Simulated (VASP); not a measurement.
Calculation: revTPSS meta-GGA, VASP's PBE PAW potentials (set 64) (plane waves; VASP).

Input for VASP

### INCAR
```
ENCUT = 520   # plane-wave cut-off (eV)
ISIF = 4
ISMEAR = 0   # Gaussian
SIGMA = 0.05
METAGGA = RTPSS
LREAL = F
LASPH = T   # aspherical one-centre terms
LMIXTAU = T
LMAXMIX = 4   # l cut-off of mixed one-centre charges
LWAVE = F
ALGO = Normal   # blocked Davidson
EDIFF = 1E-7
LCHARG = F
NELM = 100   # most electronic steps
PREC = Accurate
EDIFFG = -0.01   # ionic stop
NSW = 30
SYSTEM = ZnF2
IBRION = 2   # conjugate gradients
```

### KPOINTS
```
Automatic mesh
0
Gamma
5 5 7
0 0 0
```

**POSCAR**
```
ZnF2
1.0
  4.6255805183   0.0000000000   0.0000000000
  0.0000000000   4.6255805183   0.0000000000
  0.0000000000   0.0000000000   3.0820513875
Zn F
2 4
Cart
  0.0000000000   4.6255805183   0.0000000000
  2.3127902591   2.3127902591   1.5410256937
  1.4033472856   1.4033472856   0.0000000000
  3.7161375448   0.9094429735   1.5410256937
  0.9094429735   3.7161375448   1.5410256937
  3.2222332327   3.2222332327   3.0820513875
```

POTCAR, in this order: Zn F (PBE.64 set). Program: vasp_std.

The run wrote:

### OSZICAR
```
       N       E                     dE             d eps       ncg     rms          rms(c)
DAV:   1     0.630741979864E+03    0.63074E+03   -0.28202E+04  1488   0.240E+03
DAV:   2     0.518010692649E+02   -0.57894E+03   -0.55741E+03  1673   0.566E+02
DAV:   3    -0.198446041851E+02   -0.71646E+02   -0.71177E+02  1768   0.219E+02
DAV:   4    -0.216040895975E+02   -0.17595E+01   -0.17578E+01  1698   0.369E+01
DAV:   5    -0.216249124336E+02   -0.20823E-01   -0.20821E-01  1775   0.374E+00    0.161E+01
DAV:   6    -0.173642130884E+02    0.42607E+01   -0.12397E+02  1488   0.130E+02    0.110E+01
DAV:   7    -0.192401136494E+02   -0.18759E+01   -0.26838E+00  2074   0.232E+01    0.805E+00
DAV:   8    -0.204561529085E+02   -0.12160E+01   -0.13977E+01  2104   0.369E+01    0.684E+00
DAV:   9    -0.189056852550E+02    0.15505E+01   -0.35726E+00  1652   0.187E+01    0.348E+00
DAV:  10    -0.190041756347E+02   -0.98490E-01   -0.12384E+00  1523   0.967E+00    0.331E-01
DAV:  11    -0.192144705106E+02   -0.21029E+00   -0.33622E-01  2096   0.700E+00    0.107E+00
DAV:  12    -0.192767481235E+02   -0.62278E-01   -0.56101E-02  1849   0.276E+00    0.452E-01
DAV:  13    -0.192716581112E+02    0.50900E-02   -0.14562E-02  1747   0.914E-01    0.102E-01
DAV:  14    -0.192751709863E+02   -0.35129E-02   -0.76131E-03  1970   0.903E-01    0.177E-01
DAV:  15    -0.192742317694E+02    0.93922E-03   -0.18052E-03  2226   0.550E-01    0.692E-02
DAV:  16    -0.192748429963E+02   -0.61123E-03   -0.18766E-04  1537   0.157E-01    0.398E-02
DAV:  17    -0.192748140671E+02    0.28929E-04   -0.15205E-05  2295   0.531E-02    0.255E-02
DAV:  18    -0.192749720786E+02   -0.15801E-03   -0.66797E-05  1516   0.885E-02    0.399E-03
DAV:  19    -0.192749748662E+02   -0.27875E-05   -0.15023E-06  1747   0.124E-02    0.253E-03
DAV:  20    -0.192749753206E+02   -0.45443E-06   -0.43138E-07  1529   0.794E-03    0.105E-03
DAV:  21    -0.192749756173E+02   -0.29674E-06   -0.22708E-07   954   0.552E-03    0.304E-04
DAV:  22    -0.192749756023E+02    0.14985E-07   -0.19034E-08   835   0.306E-03
   1 F= -.19274976E+02 E0= -.19274976E+02  d E =-.192750E+02
       N       E                     dE             d eps       ncg     rms          rms(c)
DAV:   1    -0.192760183557E+02   -0.10427E-02   -0.10388E+00  1488   0.809E+00    0.659E-01
DAV:   2    -0.192786892707E+02   -0.26709E-02   -0.58110E-02  1719   0.228E+00    0.386E-01
DAV:   3    -0.192773164232E+02    0.13728E-02   -0.31321E-03  2041   0.637E-01    0.119E-01
DAV:   4    -0.192774987911E+02   -0.18237E-03   -0.12856E-03  1954   0.442E-01    0.149E-02
DAV:   5    -0.192778780368E+02   -0.37925E-03   -0.64488E-04  1530   0.271E-01    0.158E-02
DAV:   6    -0.192781103331E+02   -0.23230E-03   -0.66400E-05  1600   0.811E-02    0.616E-03
DAV:   7    -0.192781126476E+02   -0.23145E-05   -0.16548E-05  1712   0.398E-02    0.267E-03
DAV:   8    -0.192781200197E+02   -0.73721E-05   -0.65927E-06  1614   0.217E-02    0.120E-03
DAV:   9    -0.192781205667E+02   -0.54706E-06   -0.90177E-08  1199   0.323E-03    0.880E-04
DAV:  10    -0.192781212267E+02   -0.65999E-06   -0.23458E-07  1310   0.415E-03    0.272E-04
DAV:  11    -0.192781213303E+02   -0.10360E-06   -0.50422E-08   821   0.262E-03    0.136E-04
DAV:  12    -0.192781213132E+02    0.17095E-07   -0.10120E-08   807   0.137E-03
   2 F= -.19278121E+02 E0= -.19278121E+02  d E =-.314571E-02
       N       E                     dE             d eps       ncg     rms          rms(c)
DAV:   1    -0.192778138468E+02    0.30748E-03   -0.39942E-01  1488   0.502E+00    0.408E-01
DAV:   2    -0.192788486572E+02   -0.10348E-02   -0.22312E-02  1719   0.142E+00    0.239E-01
DAV:   3    -0.192783241785E+02    0.52448E-03   -0.12057E-03  2048   0.394E-01    0.736E-02
DAV:   4    -0.192783931255E+02   -0.68947E-04   -0.49245E-04  1956   0.274E-01    0.927E-03
DAV:   5    -0.192785429365E+02   -0.14981E-03   -0.24609E-04  1516   0.168E-01    0.974E-03
DAV:   6    -0.192786296184E+02   -0.86682E-04   -0.28811E-05  1572   0.541E-02    0.344E-03
DAV:   7    -0.192786322389E+02   -0.26204E-05   -0.54979E-06  1719   0.236E-02    0.141E-03
DAV:   8    -0.192786336107E+02   -0.13718E-05   -0.18628E-06  1565   0.118E-02    0.725E-04
DAV:   9    -0.192786340915E+02   -0.48089E-06   -0.79887E-08  1024   0.298E-03    0.408E-04
DAV:  10    -0.192786342249E+02   -0.13340E-06   -0.62597E-08  1059   0.251E-03    0.208E-04
DAV:  11    -0.192786342654E+02   -0.40473E-07   -0.19765E-08   786   0.202E-03
   3 F= -.19278634E+02 E0= -.19278634E+02  d E =-.365866E-02
       N       E                     dE             d eps       ncg     rms          rms(c)
DAV:   1    -0.192786326315E+02    0.15935E-05   -0.10920E-03  1488   0.262E-01    0.213E-02
DAV:   2    -0.192786357838E+02   -0.31524E-05   -0.61332E-05  1719   0.748E-02    0.124E-02
DAV:   3    -0.192786343761E+02    0.14077E-05   -0.33490E-06  2025   0.209E-02    0.389E-03
DAV:   4    -0.192786346513E+02   -0.27514E-06   -0.13422E-06  1906   0.144E-02    0.490E-04
DAV:   5    -0.192786350650E+02   -0.41376E-06   -0.67036E-07  1523   0.880E-03    0.508E-04
DAV:   6    -0.192786352965E+02   -0.23149E-06   -0.74027E-08   849   0.308E-03    0.214E-04
DAV:   7    -0.192786352845E+02    0.12069E-07   -0.19354E-08   758   0.232E-03
   4 F= -.19278635E+02 E0= -.19278635E+02  d E =-.365968E-02
       N       E                     dE             d eps       ncg     rms          rms(c)
DAV:   1    -0.192786790486E+02   -0.43752E-04   -0.41126E-02  1488   0.162E+00    0.122E-01
DAV:   2    -0.192787860594E+02   -0.10701E-03   -0.18707E-03  1698   0.416E-01    0.741E-02
DAV:   3    -0.192787456630E+02    0.40396E-04   -0.10612E-04  1742   0.115E-01    0.218E-02
DAV:   4    -0.192787574999E+02   -0.11837E-04   -0.46129E-05  1719   0.776E-02    0.272E-03
DAV:   5    -0.192787718049E+02   -0.14305E-04   -0.18836E-05  1518   0.472E-02    0.263E-03
DAV:   6    -0.192787778490E+02   -0.60441E-05   -0.17351E-06  1801   0.161E-02    0.778E-04
DAV:   7    -0.192787783654E+02   -0.51644E-06   -0.25769E-07  1202   0.603E-03    0.213E-04
DAV:   8    -0.192787783869E+02   -0.21490E-07   -0.31862E-08   744   0.159E-03
   5 F= -.19278778E+02 E0= -.19278778E+02  d E =-.143102E-03
       N       E                     dE             d eps       ncg     rms          rms(c)
DAV:   1    -0.192784832925E+02    0.29507E-03   -0.16779E-01  1488   0.327E+00    0.246E-01
DAV:   2    -0.192789214846E+02   -0.43819E-03   -0.76305E-03  1698   0.839E-01    0.150E-01
DAV:   3    -0.192787553242E+02    0.16616E-03   -0.43211E-04  1742   0.230E-01    0.440E-02
DAV:   4    -0.192788048865E+02   -0.49562E-04   -0.18932E-04  1695   0.157E-01    0.550E-03
DAV:   5    -0.192788641120E+02   -0.59226E-04   -0.76232E-05  1510   0.947E-02    0.530E-03
DAV:   6    -0.192788879754E+02   -0.23863E-04   -0.67608E-06  1740   0.312E-02    0.154E-03
DAV:   7    -0.192788899429E+02   -0.19675E-05   -0.11854E-06  1593   0.117E-02    0.513E-04
DAV:   8    -0.192788900628E+02   -0.11993E-06   -0.15367E-07   983   0.425E-03    0.379E-04
DAV:   9    -0.192788901880E+02   -0.12519E-06   -0.65642E-08   877   0.335E-03    0.191E-04
DAV:  10    -0.192788902565E+02   -0.68505E-07   -0.38349E-08   744   0.261E-03
   6 F= -.19278890E+02 E0= -.19278890E+02  d E =-.254972E-03
```

OUTCAR:
```
------------------------ aborting loop because EDIFF is reached ----------------------------------------
  FORCE on cell =-STRESS in cart. coord.  units (eV):
  Direction    XX          YY          ZZ          XY          YZ          ZX
  --------------------------------------------------------------------------------------
  Total        3.3723483      3.3723483      3.3751200      0.0000000      0.0000000      0.0000000
  in kB       81.9352230     81.9352230     82.0025638      0.0000000      0.0000000      0.0000000
  external PRESSURE =      81.9576699 kB  Pullay stress =       0.0000000 kB
  volume of cell :       65.94
      direct lattice vectors                 reciprocal lattice vectors
     4.605860226 -0.000000000  0.000000000     0.217114708 -0.000000000  0.000000000
     0.000000000  4.605860226  0.000000000     0.000000000  0.217114708  0.000000000
     0.000000000  0.000000000  3.108499897     0.000000000  0.000000000  0.321698579
 POSITION                                       TOTAL-FORCE (eV/Angst)
 -----------------------------------------------------------------------------------
      0.00000      0.00000      0.00000         0.000000      0.000000      0.000000
      2.30293      2.30293      1.55425         0.000000      0.000000      0.000000
      1.39448      1.39448      0.00000        -0.001081     -0.001081      0.000000
      3.69741      0.90845      1.55425        -0.001081      0.001081     -0.000000
      0.90845      3.69741      1.55425         0.001081     -0.001081      0.000000
      3.21138      3.21138      0.00000         0.001081      0.001081     -0.000000
 -----------------------------------------------------------------------------------
    total drift:                               -0.000000      0.000000      0.000000
  FREE ENERGIE OF THE ION-ELECTRON SYSTEM (eV)
  ---------------------------------------------------
  free  energy   TOTEN  =       -19.2788902565 eV

  energy  without entropy=      -19.2788902565  energy(sigma->0) =      -19.27889026

 reached required accuracy - stopping structural energy minimisation
```
(Selected blocks of OUTCAR.)

**CONTCAR**
```
ZnF2
   1.00000000000000
     4.6058602256874304   -0.0000000000000000    0.0000000000000000
     0.0000000000000000    4.6058602256874304    0.0000000000000000
     0.0000000000000000    0.0000000000000000    3.1084998973397520
  Zn              F
     2     4
Direct
     0.0000000000000000    0.0000000000000000    0.0000000000000000
     0.5000000000000000    0.5000000000000000    0.5000000000000000
     0.3027626374642091    0.3027626374642091    0.0000000000000000
     0.8027626374642092    0.1972373625357910    0.5000000000000000
     0.1972373625357910    0.8027626374642092    0.5000000000000000
     0.6972373625357908    0.6972373625357908    0.0000000000000000
```

The compound is ZnF2 in the rutile structure. This cell is one point of a volume scan, at 0.94 of the reference volume. Symmetry was kept, so distortions that lower it aren't found.
